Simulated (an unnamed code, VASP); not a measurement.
**Rb (Rb(100)): VASP beside the unnamed code**

One calculation is typed for both programs; each brings its own data sets and cutoff. How far apart do they land?

Method: plane waves, with VASP 6.6.1 beside it; single point at PBEsol, in the unnamed code.

## 1. The starting structure

The cell holds 9 atoms: 9 Rb. Cell: a = 5.570 Å, b = 5.570 Å, c = 37.278 Å, α = 90.0°, β = 90.0°, γ = 90.0°. It derives from Rb. As first built, before any earlier steps moved the atoms (in the runner's words): 9 layers of bcc Rb, cut at this functional's lattice. Vacuum lies along c.

Structure file:

```xyz
9
Lattice="5.5695 0.0000 0.0000 0.0000 5.5695 0.0000 0.0000 0.0000 37.2781" Properties=species:S:1:pos:R:3
Rb    0.0000    0.0000    7.5000
Rb    2.7848    2.7848   10.2848
Rb    0.0000    0.0000   13.0695
Rb    2.7848    2.7848   15.8543
Rb    0.0000    0.0000   18.6390
Rb    2.7848    2.7848   21.4238
Rb    0.0000    0.0000   24.2086
Rb    2.7848    2.7848   26.9933
Rb    0.0000    0.0000   29.7781
```

## 2. VASP: single point, PBEsol

A single point gives forces, pressure and levels at one fixed geometry, so differences don't come from the geometry; what else differs is listed under the comparison.

Lines of VASP's logs that name or quote its potential files are left out.

Contents of INCAR:

```
SYSTEM = Rb
PREC = Normal
ENCUT = 320
EDIFF = 1E-06
NELM = 120
ISMEAR = 1
SIGMA = 0.15
LREAL = .FALSE.
ALGO = Fast
GGA = PS
NBANDS = 40
LORBIT = 11
LWAVE = .FALSE.
LCHARG = .TRUE.
KPAR = 4
IDIPOL = 3
LDIPOL = .TRUE.
DIPOL = 0.5 0.5 0.5
LVHAR = .TRUE.
LVACPOTAV = .TRUE.
NEDOS = 1500
```

Contents of POSCAR:

```
Rb
1.0
    5.5695172084      0.0000000000      0.0000000000
    0.0000000000      5.5695172084      0.0000000000
    0.0000000000      0.0000000000     37.2780688336
Rb
9
Direct
    0.0000000000      0.0000000000      0.2011906800
    0.5000000000      0.5000000000      0.2758930100
    0.0000000000      0.0000000000      0.3505953400
    0.5000000000      0.5000000000      0.4252976700
    0.0000000000      0.0000000000      0.5000000000
    0.5000000000      0.5000000000      0.5747023300
    0.0000000000      0.0000000000      0.6494046600
    0.5000000000      0.5000000000      0.7241069900
    0.0000000000      0.0000000000      0.7988093200
```

Contents of KPOINTS:

```
Automatic mesh
0
Gamma
6 6 1
0 0 0
```

Potentials, in the order of the species: Rb_pv (PBE family, release 64).

Command:

```sh
mpirun -np 4 vasp_std
```

Numbers of over 12 decimals in the logs are rounded to 6 here.

Output:

```text
[banner, memory and clock lines left out]
running    4 mpi-ranks, on    1 nodes
 distrk:  each k-point on    1 cores,    4 groups
 distr:  one band on    1 cores,    1 groups

 POSCAR found type information on POSCAR Rb
 POSCAR found :  1 types and       9 ions
|                                                                             |
|               ----> ADVICE to this user running VASP <----                  |
|                                                                             |
|     You enforced a specific xc type in the INCAR file but a different       |
|     [... a line on the potential file left out ...]
|     I HOPE YOU KNOW WHAT YOU ARE DOING!                                     |
|                                                                             |

 LDA part: xc-table for (Slater+PW92), standard interpolation
 POSCAR, INCAR and KPOINTS ok, starting setup
 FFT: planning ... GRIDC
 FFT: planning ... GRID_SOFT
 FFT: planning ... GRID
 WAVECAR not read
 entering main loop
       N       E                     dE             d eps       ncg     rms          rms(c)
DAV:   1     0.110833012395E+03    0.11083E+03   -0.19297E+04  1160   0.746E+02
DAV:   2    -0.544277542046E+01   -0.11628E+03   -0.11174E+03   896   0.144E+02
DAV:   3    -0.877067644846E+01   -0.33279E+01   -0.31534E+01   976   0.178E+01
DAV:   4    -0.891313475394E+01   -0.14246E+00   -0.14206E+00   976   0.276E+00
DAV:   5    -0.892009094913E+01   -0.69562E-02   -0.69537E-02  1008   0.438E-01    0.525E+00
RMM:   6    -0.908082632611E+01   -0.16074E+00   -0.72165E-01  1041   0.134E+00    0.357E+00
RMM:   7    -0.899948920045E+01    0.81337E-01   -0.41496E-01  1019   0.124E+00    0.311E+00
RMM:   8    -0.866445978786E+01    0.33503E+00   -0.11001E-01  1030   0.863E-01    0.713E-01
RMM:   9    -0.864440247832E+01    0.20057E-01   -0.18534E-02  1052   0.393E-01    0.188E-01
RMM:  10    -0.864490191237E+01   -0.49943E-03   -0.31728E-03  1053   0.173E-01    0.150E-01
RMM:  11    -0.864458308149E+01    0.31883E-03   -0.15090E-03  1056   0.103E-01    0.610E-02
RMM:  12    -0.864502405068E+01   -0.44097E-03   -0.72954E-04  1041   0.753E-02    0.290E-02
RMM:  13    -0.864539405919E+01   -0.37001E-03   -0.61287E-04  1055   0.450E-02    0.148E-02
RMM:  14    -0.864551447653E+01   -0.12042E-03   -0.23464E-04   992   0.244E-02    0.133E-02
RMM:  15    -0.864549266215E+01    0.21814E-04   -0.17511E-04  1003   0.221E-02    0.728E-03
RMM:  16    -0.864548717098E+01    0.54912E-05   -0.44594E-05   828   0.972E-03    0.539E-03
RMM:  17    -0.864558154614E+01   -0.94375E-04   -0.25459E-05   850   0.106E-02    0.516E-03
RMM:  18    -0.864561219320E+01   -0.30647E-04   -0.91309E-06   800   0.642E-03    0.244E-03
RMM:  19    -0.864565547914E+01   -0.43286E-04   -0.12092E-05   748   0.664E-03    0.170E-03
RMM:  20    -0.864566040504E+01   -0.49259E-05   -0.18498E-06   580   0.236E-03    0.884E-04
RMM:  21    -0.864566355350E+01   -0.31485E-05   -0.12615E-06   522   0.201E-03    0.258E-04
RMM:  22    -0.864566387521E+01   -0.32171E-06   -0.13782E-07   300   0.896E-04
|                                                                             |
|           W    W    AA    RRRRR   N    N  II  N    N   GGGG   !!!           |
|           W    W   A  A   R    R  NN   N  II  NN   N  G    G  !!!           |
|           W    W  A    A  R    R  N N  N  II  N N  N  G       !!!           |
|           W WW W  AAAAAA  RRRRR   N  N N  II  N  N N  G  GGG   !            |
|           WW  WW  A    A  R   R   N   NN  II  N   NN  G    G                |
|           W    W  A    A  R    R  N    N  II  N    N   GGGG   !!!           |
|                                                                             |
|     Did not find any points to average over, which means that no vacuum     |
|     field-free region was found. Please increase the size of  your cell     |
|     in the dimension of the dipole correction to obtain accurate            |
|     workfunction values.                                                    |
|                                                                             |

   1 F= -.86456639E+01 E0= -.86385053E+01  d E =-.214757E-01
```

Parts of OUTCAR (step 2):

```text
ion  position               nearest neighbor table
   1  0.000  0.000  0.201-   2 4.82   2 4.82   2 4.82   2 4.82   3 5.57
   2  0.500  0.500  0.276-   1 4.82   1 4.82   1 4.82   1 4.82   3 4.82   3 4.82   3 4.82   3 4.82
                             4 5.57
   3  0.000  0.000  0.351-   2 4.82   4 4.82   2 4.82   4 4.82   2 4.82   4 4.82   2 4.82   4 4.82
                             1 5.57   5 5.57
   4  0.500  0.500  0.425-   3 4.82   5 4.82   3 4.82   5 4.82   3 4.82   5 4.82   3 4.82   5 4.82
                             2 5.57   6 5.57
   5  0.000  0.000  0.500-   4 4.82   6 4.82   4 4.82   6 4.82   4 4.82   6 4.82   4 4.82   6 4.82
                             3 5.57   7 5.57
   6  0.500  0.500  0.575-   5 4.82   7 4.82   5 4.82   7 4.82   5 4.82   7 4.82   5 4.82   7 4.82
                             4 5.57   8 5.57
   7  0.000  0.000  0.649-   6 4.82   8 4.82   6 4.82   8 4.82   6 4.82   8 4.82   6 4.82   8 4.82
                             9 5.57   5 5.57
   8  0.500  0.500  0.724-   9 4.82   9 4.82   9 4.82   9 4.82   7 4.82   7 4.82   7 4.82   7 4.82
                             6 5.57
   9  0.000  0.000  0.799-   8 4.82   8 4.82   8 4.82   8 4.82   7 5.57

  LATTYP: Found a simple tetragonal cell.
 ALAT       =     5.5695172084
 C/A-ratio  =     6.6932316463

 Subroutine GETGRP returns: Found 16 space group operations
 (whereof 16 operations were pure point group operations)

The static configuration has the point symmetry D_4h.

 Found     10 irreducible k-points:

   k-points           NKPTS =     10   k-points in BZ     NKDIM =     10   number of bands    NBANDS=     40

   dimension x,y,z NGX =    24 NGY =   24 NGZ =  168
   dimension x,y,z NGXF=    48 NGYF=   48 NGZF=  336

   ENCUT  =  320.0 eV  23.52 Ry    4.85 a.u.   8.12  8.12 54.37*2*pi/ulx,y,z

   NELECT =      63.0000    total number of electrons

 k-points in reciprocal lattice and weights: Automatic mesh
   0.00000000  0.00000000  0.00000000       0.028
   0.16666667  0.00000000  0.00000000       0.111
   0.33333333  0.00000000  0.00000000       0.111
   0.50000000  0.00000000  0.00000000       0.056
   0.16666667  0.16666667  0.00000000       0.111
   0.33333333  0.16666667  0.00000000       0.222
   0.50000000  0.16666667  0.00000000       0.111
   0.33333333  0.33333333  0.00000000       0.111
   0.50000000  0.33333333  0.00000000       0.111
   0.50000000  0.50000000  0.00000000       0.028

 dipolmoment           0.000000      0.000000     -0.000000 electrons x Angstroem

 average (electrostatic) potential at core
       1 -18.0529       2 -17.7184       3 -17.7318       4 -17.7331       5 -17.6786
       6 -17.7331       7 -17.7318       8 -17.7184       9 -18.0529

 E-fermi :  -1.4115

 k-point     1 :       0.0000    0.0000    0.0000
  band No.  band energies     occupation
    ...
     29      -3.2248      2.00000
     30      -2.9324      2.00000
     31      -2.5590      2.00000
     32      -2.0960      2.00000
     33      -1.6040      2.06994
     34      -1.1185     -0.01855
     35      -0.6739     -0.00000
     36      -0.3232     -0.00000
     37      -0.1254     -0.00000
     38      -0.0056     -0.00000
    ...

 k-point     2 :       0.1667    0.0000    0.0000
  band No.  band energies     occupation
    ...
     29      -3.0579      2.00000
     30      -2.7720      2.00000
     31      -2.4074      2.00000
     32      -1.9550      2.00000
     33      -1.4732      1.63510
     34      -0.9961     -0.00064
     35      -0.5582     -0.00000
     36      -0.3547     -0.00000
     37      -0.2153     -0.00000
     38      -0.1801     -0.00000
    ...

 k-point     3 :       0.3333    0.0000    0.0000
  band No.  band energies     occupation
    ...
     28      -2.7284      2.00000
     29      -2.5778      2.00000
     30      -2.3125      2.00000
     31      -1.9778      2.00000
     32      -1.5658      2.05575
     33      -1.1389     -0.02755
     34      -1.0823     -0.00812
     35      -0.9668     -0.00023
     36      -0.8316     -0.00000
     37      -0.5778     -0.00000
    ...

  Total       -0.4522610     -0.4522610     -0.0028984      0.0000000      0.0000000     -0.0000000
  in kB       -0.6266301     -0.6266301     -0.0040159      0.0000000      0.0000000     -0.0000000
  external PRESSURE =      -0.4190920 kB  Pullay stress =       0.0000000 kB

  energy-cutoff  :      320.00
  volume of cell :     1156.35
      direct lattice vectors                 reciprocal lattice vectors
     5.569517208  0.000000000  0.000000000     0.179548776  0.000000000  0.000000000
     0.000000000  5.569517208  0.000000000     0.000000000  0.179548776  0.000000000
     0.000000000  0.000000000 37.278068834     0.000000000  0.000000000  0.026825424

 POSITION                                       TOTAL-FORCE (eV/Angst)
 -----------------------------------------------------------------------------------
      0.00000      0.00000      7.50000         0.000000      0.000000     -0.010562
      2.78476      2.78476     10.28476        -0.000000     -0.000000      0.015825
      0.00000      0.00000     13.06952         0.000000      0.000000     -0.009993
      2.78476      2.78476     15.85428         0.000000      0.000000      0.013523
      0.00000      0.00000     18.63903         0.000000      0.000000      0.000000
      2.78476      2.78476     21.42379        -0.000000      0.000000     -0.013523
      0.00000      0.00000     24.20855         0.000000      0.000000      0.009993
      2.78476      2.78476     26.99331         0.000000     -0.000000     -0.015825
      0.00000      0.00000     29.77807         0.000000      0.000000      0.010562
 -----------------------------------------------------------------------------------
    total drift:                                0.000000     -0.000000      0.000000

  FREE ENERGIE OF THE ION-ELECTRON SYSTEM (eV)
  ---------------------------------------------------
  free  energy   TOTEN  =        -8.6456638752 eV

  energy  without entropy=       -8.6241882056  energy(sigma->0) =       -8.63850532

 vacuum level on the upper side and lower side of the slab         0.726         0.726

 total charge
# of ion       s       p       d       tot
------------------------------------------
    1        0.146   5.927   0.009   6.082
    2        0.147   5.953   0.013   6.113
    3        0.150   5.947   0.014   6.111
    4        0.147   5.949   0.015   6.110
    5        0.153   5.948   0.013   6.114
    6        0.147   5.949   0.015   6.110
    7        0.150   5.947   0.014   6.111
    8        0.147   5.953   0.013   6.113
    9        0.146   5.927   0.009   6.082
--------------------------------------------------
tot          1.332  53.501   0.114  54.947

[... 3 further parts left out ...]
```

This run has no spin polarisation. Its electron count is odd, so without a moment it is a metal by construction.

[end of part 1 of 2]

[Lines on the potential files, build, host, timing and source positions are cut from VASP's logs without a mark.]

[Logs are printed without paths, hosts, clocks, repeated set-up lines and the standing remarks that a program may print on its own settings, such as how far it seeks lower states.]

[Hosts, paths, dates, database ids (printed as entryN), source tags and the programs' standing remarks are cut or masked in the printed files.]
